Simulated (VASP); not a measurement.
# CsCuBr2 (alpha-NaFeO2 type (invented)) (R-3m) in VASP: further runs, part 2 of 2

VASP 6.6.1.

## Step 4: Relaxation of the atoms, PBE (strain hydro of -0.005)

The input, INCAR:

```
PREC = Accurate
ENCUT = 520
EDIFF = 1E-6
ISMEAR = 0
SIGMA = 0.01
LREAL = F
LASPH = T
NELM = 80
ALGO = Normal
ISIF = 2
LWAVE = F
LCHARG = F
GGA = PE
IBRION = 2
NSW = 50
EDIFFG = -0.002
```

The input, KPOINTS:

```
regular mesh
0
Gamma
  6 6 6
```

The input, POSCAR:

```
CsCuBr2
1.0
    2.1464746497      1.2392678903      7.6373224960
   -2.1464746497      1.2392678903      7.6373224960
    0.0000000000     -2.4785352602      7.6373225805
Cs Cu Br
1 1 2
Direct
    1.0000000000      0.0000000000      0.0000000000
    0.5000000000      0.5000000000      0.5000000000
    0.2243872453      0.2243872453      0.2243872453
    0.7756127547      0.7756127547      0.7756127547
```

Potentials or basis: VASP PAW PBE potentials, release 64 (Cs_sv, Cu, Br).

Command:

```console
cat potpaw_PBE.64/Cs_sv/POTCAR potpaw_PBE.64/Cu/POTCAR potpaw_PBE.64/Br/POTCAR > POTCAR
mpirun -np 1 vasp_std > vasp.out
```

OUTCAR:

```text
PREC = Accurate
   ENCUT = 520
   EDIFF = 1E-6
   ISMEAR = 0
   LREAL = F
   LASPH = T
   NELM = 80
   ISIF = 2
   GGA = PE
   IBRION = 2
   NSW = 50
   EDIFFG = -0.002

 ion  position               nearest neighbor table
   1  0.000  0.000  0.000-
   2  0.500  0.500  0.500-
   3  0.224  0.224  0.224-
   4  0.776  0.776  0.776-

  LATTYP: Found a trigonal (rhomboedric) cell.
 ALAT       =     8.0294354243
 COS(alpha) =     0.8570739130

  Lattice vectors:

 A1 = (   2.1464746497,   1.2392678903,   7.6373224960)
 A2 = (  -2.1464746497,   1.2392678903,   7.6373224960)
 A3 = (   0.0000000000,  -2.4785352602,   7.6373225805)

Analysis of symmetry for initial positions (statically):
=====================================================================
 Subroutine PRICEL returns:
 Original cell was already a primitive cell.

 Routine SETGRP: Setting up the symmetry group for a
 trigonal (rhombohedral) supercell.

 Subroutine GETGRP returns: Found 12 space group operations
[... 216 lines left out ...]
  energy without entropy =      -11.07822959  energy(sigma->0) =      -11.07822959

 E-fermi :   2.5101     XC(G=0):  -8.6212

 val. band max:        2.4296986974   @ k =   0.5000   0.5000   0.5000
 cond. band min:       3.5449171479   @ k =   0.0000   0.0000   0.0000
 fundamental gap:      1.1152184504
 Fermi energy:         2.5100822330

 k-point     1 :       0.0000    0.0000    0.0000
  band No.  band energies     occupation
      1     -19.6706      2.00000
      2     -12.7044      2.00000
      3     -12.2890      2.00000
      4      -6.3500      2.00000
      5      -6.1609      2.00000
      6      -6.1609      2.00000
[... 565 lines left out ...]
     20       6.9488      0.00000
     21       7.4061      0.00000

 [... further k-points ...]

------------------------ aborting loop because EDIFF is reached ----------------------------------------

  FORCE on cell =-STRESS in cart. coord.  units (eV):
  Direction    XX          YY          ZZ          XY          YZ          ZX
  --------------------------------------------------------------------------------------
  -------------------------------------------------------------------------------------
  Total        0.2979051      0.2979051      0.3654201     -0.0000000      0.0000000      0.0000000
  in kB        3.9156618      3.9156618      4.8030791     -0.0000000      0.0000000      0.0000000
  external PRESSURE =       4.2114675 kB  Pullay stress =       0.0000000 kB

 VOLUME and BASIS-vectors are now :
 -----------------------------------------------------------------------------
  energy-cutoff  :      520.00
  volume of cell :      121.89
      direct lattice vectors                 reciprocal lattice vectors
     2.146474650  1.239267890  7.637322496     0.232940091  0.134488025  0.043645310
    -2.146474650  1.239267890  7.637322496    -0.232940091  0.134488025  0.043645310
     0.000000000 -2.478535260  7.637322581     0.000000000 -0.268976047  0.043645319

 POSITION                                       TOTAL-FORCE (eV/Angst)
 -----------------------------------------------------------------------------------
      0.00000      0.00000      0.00000        -0.000000      0.000000     -0.000000
      0.00000      0.00000     11.45598         0.000000      0.000000      0.000000
      0.00000      0.00000      5.14104        -0.000000     -0.000000     -0.001580
      0.00000      0.00000     17.77093        -0.000000      0.000000      0.001580
 -----------------------------------------------------------------------------------
    total drift:                                0.000000      0.000000      0.000000

  FREE ENERGIE OF THE ION-ELECTRON SYSTEM (eV)
  ---------------------------------------------------
  free  energy   TOTEN  =       -11.0782295884 eV

  energy  without entropy=      -11.0782295884  energy(sigma->0) =      -11.07822959

 reached required accuracy - stopping structural energy minimisation
```

OSZICAR:

```text
N       E                     dE             d eps       ncg     rms          rms(c)
DAV:   1     0.282057277135E+03    0.28206E+03   -0.14571E+04  1344   0.157E+03
DAV:   2     0.305920624206E+02   -0.25147E+03   -0.24112E+03  1415   0.326E+02
DAV:   3    -0.947820992898E+01   -0.40070E+02   -0.39266E+02  1952   0.133E+02
DAV:   4    -0.114384537307E+02   -0.19602E+01   -0.19543E+01  1583   0.267E+01
DAV:   5    -0.115096361916E+02   -0.71182E-01   -0.71151E-01  1841   0.616E+00    0.499E+00
DAV:   6    -0.111800117697E+02    0.32962E+00   -0.33057E+00  2022   0.280E+01    0.314E+00
DAV:   7    -0.110781317252E+02    0.10188E+00   -0.99129E-01  1814   0.196E+01    0.155E+00
DAV:   8    -0.110753428893E+02    0.27888E-02   -0.77038E-02  2104   0.201E+00    0.650E-01
DAV:   9    -0.110776244225E+02   -0.22815E-02   -0.27226E-02  2069   0.272E+00    0.189E-01
DAV:  10    -0.110777675301E+02   -0.14311E-03   -0.37704E-03  2086   0.108E+00    0.892E-02
DAV:  11    -0.110782260942E+02   -0.45856E-03   -0.11683E-03  1809   0.334E-01    0.366E-02
DAV:  12    -0.110782247585E+02    0.13357E-05   -0.81436E-05  1708   0.632E-02    0.253E-02
DAV:  13    -0.110782283669E+02   -0.36084E-05   -0.37595E-05  1970   0.909E-02    0.349E-03
DAV:  14    -0.110782288804E+02   -0.51344E-06   -0.22497E-06  1412   0.886E-03
   1 F= -.11078229E+02 E0= -.11078229E+02  d E =-.110782E+02
       N       E                     dE             d eps       ncg     rms          rms(c)
DAV:   1    -0.110782294138E+02   -0.10469E-05   -0.38512E-05  1514   0.333E-02    0.237E-03
DAV:   2    -0.110782295884E+02   -0.17456E-06   -0.20974E-06  1312   0.161E-02
   2 F= -.11078230E+02 E0= -.11078230E+02  d E =-.707976E-06
```

Run time: 2.4 min. Hardware: 1 thread of Intel Xeon 6975P-C (Granite Rapids), shared host; peak memory 0.54 GiB.

Results:

```yaml
Free_energy: -11.0782 eV
Energy_gained_by_relaxing: 0.0 meV/atom
Ionic_steps: 2
Pressure_after_relaxing: 0.4 GPa
Band_gap_on_the_k_mesh: 1.12 eV (least direct gap 1.17 eV)
```

Final structure:
```xyz
4
Lattice="2.1465 1.2393 7.6373 -2.1465 1.2393 7.6373 0.0000 -2.4785 7.6373" Properties=species:S:1:pos:R:3 pbc="T T T"
Cs    0.0000    0.0000    0.0000
Cu    0.0000    0.0000   11.4560
Br    0.0000    0.0000    5.1410
Br    0.0000    0.0000   17.7709
```

Caveat: the cell differs from its parent crystal (strain hydro of -0.005); spin-orbit coupling is left out, which moves the levels of the heavy elements.

## Step 5: Overview

```tsv
task	cell	smearing	gap on the mesh (eV)	pressure (GPa)	largest force (eV/Å)
single point	a = 8.029 Å, angles 31.0°, 4 atoms, atomic positions A	gaussian 0.01 eV	1.12	0.4	0.01
single point	a = 7.789 Å, angles 33.6°, 4 atoms, atomic positions B	gaussian 0.1 eV	1.12	3.1	2.10
relaxation of the atoms	atoms relaxed from a = 8.029 Å, angles 31.0°, 4 atoms, atomic positions C	gaussian 0.01 eV	1.12	0.4	-
```

Alike in all rows: level PBE; potentials or basis VASP PAW PBE potentials, release 64 (Cs_sv, Cu, Br); no spin polarisation; k mesh 6 × 6 × 6; cutoff (eV) 520.

Caveats: spin-orbit coupling is left out, which moves the levels of the heavy elements; the cell stands under pressure (at least some runs); forces of over 1 eV/Å act on the atoms, so gaps and moduli don't describe the material at rest (at least some runs).

Absolute energies hang on the potentials; compare differences alone.
